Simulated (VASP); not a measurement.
Ca (fcc) is relaxed at rising pressure, each step from the one before. Symmetry mostly holds the structure type, and other phases were not tried. The mesh gets finer as the cell shrinks, except at 20 GPa, where a coarser one was used. A change of mesh or smearing can leave a small step in the series.

Consider the following.

```
Ca
1.0
    0.00000     2.76263     2.76263
    2.76263     0.00000     2.76263
    2.76263     2.76263     0.00000
Ca
1
Direct
  0.00000   0.00000   0.00000
```

The numbers are results of PBE GGA, VASP's PBE PAW potentials (set 64) (plane waves; VASP 6.6.1), not measurements. Settings: 500 eV cut-off, 11×11×11 Γ-centred mesh, first-order Methfessel-Paxton smearing of 0.10 eV (at 20 GPa Gaussian smearing of 0.05 eV), potentials Ca_sv.

```json
[
 {"P (GPa)": "0", "V (Å³/atom)": "42.17", "H − H(0) (eV/atom)": "0.000", "space group": "Fm-3m", "k-mesh": "11×11×11"},
 {"P (GPa)": "5", "V (Å³/atom)": "34.08", "H − H(0) (eV/atom)": "1.179", "space group": "Fm-3m", "k-mesh": "12×12×12"},
 {"P (GPa)": "10", "V (Å³/atom)": "29.97", "H − H(0) (eV/atom)": "2.174", "space group": "Fm-3m", "k-mesh": "13×13×13"},
 {"P (GPa)": "20", "V (Å³/atom)": "___", "H − H(0) (eV/atom)": "___", "space group": "Fm-3m", "k-mesh": "10×10×10"},
 {"P (GPa)": "30", "V (Å³/atom)": "21.99", "H − H(0) (eV/atom)": "5.352", "space group": "Fm-3m", "k-mesh": "14×14×14"},
 {"P (GPa)": "45", "V (Å³/atom)": "___", "H − H(0) (eV/atom)": "___", "space group": "Fm-3m", "k-mesh": "15×15×15"}
]
```

Task: What belongs in the gaps?

Result: 
- 45, V (Å³/atom): 18.71
- 45, H − H(0) (eV/atom): 7.254
- 20, V (Å³/atom): 25.19
- 20, H − H(0) (eV/atom): 3.880

Pressures at which the relaxation failed are left out.

The compound is Ca in the fcc structure.
